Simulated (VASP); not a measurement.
Method: PBE GGA, VASP's PBE PAW potentials (set 64) (plane waves; VASP).

The input files of a VASP run:

### KPOINTS
```
k-points along high-symmetry lines
15
Line-mode
Reciprocal
  0.000000   0.000000   0.000000 ! GAMMA
  0.000000   0.500000   0.000000 ! X

  0.000000   0.500000   0.000000 ! X
  0.500000   0.500000   0.000000 ! M

  0.500000   0.500000   0.000000 ! M
  0.000000   0.000000   0.000000 ! GAMMA

  0.000000   0.000000   0.000000 ! GAMMA
  0.500000   0.500000   0.500000 ! R

  0.500000   0.500000   0.500000 ! R
  0.000000   0.500000   0.000000 ! X

  0.500000   0.500000   0.500000 ! R
  0.500000   0.500000   0.000000 ! M
```

### POSCAR
```
Ni3Si
1
    3.5035675767     0.0000000000     0.0000000000
    0.0000000000     3.5035675767     0.0000000000
    0.0000000000     0.0000000000     3.5035675767
Si Ni
1 3
Direct
  0.0000000000   0.0000000000   0.0000000000
  0.0000000000   0.5000000000   0.5000000000
  0.5000000000   0.0000000000   0.5000000000
  0.5000000000   0.5000000000   0.0000000000
```

INCAR:
```
SYSTEM = Ni3Si
PREC = Accurate
ENCUT = 400
EDIFF = 1E-7
NELM = 100
ALGO = Normal
LREAL = .FALSE.
LASPH = .TRUE.
ISMEAR = 0
SIGMA = 0.05
GGA = PE
LMAXMIX = 4
LWAVE = .FALSE.
LCHARG = .FALSE.
LORBIT = 11
ICHARG = 11
```

POTCAR, in this order: Si Ni (PBE.64 set). Program: vasp_std. Read from the step before: CHGCAR.

Output

### OSZICAR
```
       N       E                     dE             d eps       ncg     rms          rms(c)
DAV:   1     0.169916116409E+03    0.16992E+03   -0.13717E+04  3780   0.183E+03
DAV:   2    -0.147693721010E+02   -0.18469E+03   -0.17851E+03  3780   0.337E+02
DAV:   3    -0.225051730325E+02   -0.77358E+01   -0.74230E+01  4176   0.910E+01
DAV:   4    -0.226659020007E+02   -0.16073E+00   -0.15761E+00  4273   0.112E+01
DAV:   5    -0.226714358885E+02   -0.55339E-02   -0.55331E-02  4690   0.198E+00
DAV:   6    -0.226717301764E+02   -0.29429E-03   -0.29429E-03  5269   0.402E-01
DAV:   7    -0.226717363238E+02   -0.61474E-05   -0.61457E-05  4822   0.456E-02
DAV:   8    -0.226717365356E+02   -0.21179E-06   -0.21372E-06  3221   0.539E-03
DAV:   9    -0.226717365414E+02   -0.58085E-08   -0.38935E-08  2830   0.138E-03
   1 F= -.22671737E+02 E0= -.22668885E+02  d E =-.570217E-02
```

### OUTCAR
```
 val. band max:       10.6594128918   @ k =   0.1071   0.1071   0.0000

 cond. band min:      10.6753307138   @ k =   0.0714   0.5000   0.0000



 k-point     1 :       0.0000    0.0000    0.0000
  band No.  band energies     occupation
      1      -1.2566      2.00000
      2       5.8109      2.00000
      3       6.6267      2.00000
      4       6.6267      2.00000
      5       7.1513      2.00000
      6       7.1513      2.00000
      7       7.1513      2.00000
      8       9.1396      2.00000
      9       9.1396      2.00000
     10       9.1396      2.00000
     11       9.7997      2.00000
     12       9.7997      2.00000
     13       9.7997      2.00000
     14      10.0713      2.00000
     15      10.0713      2.00000
     16      10.3904      2.00000
     17      10.7264      0.07696
     18      10.7264      0.07696
     19      10.7264      0.07696
     20      15.5351      0.00000
     21      17.0257      0.00000

 k-point     2 :       0.0000    0.0357    0.0000
  band No.  band energies     occupation
      1      -1.2416      2.00000
      2       5.8151      2.00000
      3       6.6049      2.00000
      4       6.6374      2.00000
      5       7.1500      2.00000
      6       7.1500      2.00000
      7       7.1557      2.00000
      8       9.1002      2.00000
      9       9.1002      2.00000
     10       9.1348      2.00000
     11       9.7383      2.00000
     12       9.8255      2.00000
     13       9.8255      2.00000
     14      10.0716      2.00000
     15      10.0820      2.00000
     16      10.3842      2.00000
     17      10.7264      0.07686
     18      10.7535      0.01128
     19      10.7535      0.01128
     20      15.5789      0.00000
     21      17.0243      0.00000

 k-point     3 :       0.0000    0.0714    0.0000
  band No.  band energies     occupation
      1      -1.1967      2.00000
      2       5.8251      2.00000
      3       6.5402      2.00000
      4       6.6693      2.00000
...
```

The density is held fixed in this step, so its total energy and stress have no physical meaning. The compound is a metal here: the "val. band max" and "cond. band min" are only the sampled levels just below and above this run's Fermi level, not the edges of a gap. That Fermi level and the occupations come from filling the k-points on the path alone, so the metal's true Fermi level has to be taken from the run before on a uniform mesh.

The compound is Ni3Si in the L1_2 structure. It was relaxed first. The run is not spin-polarised, so no magnetic state was tried.
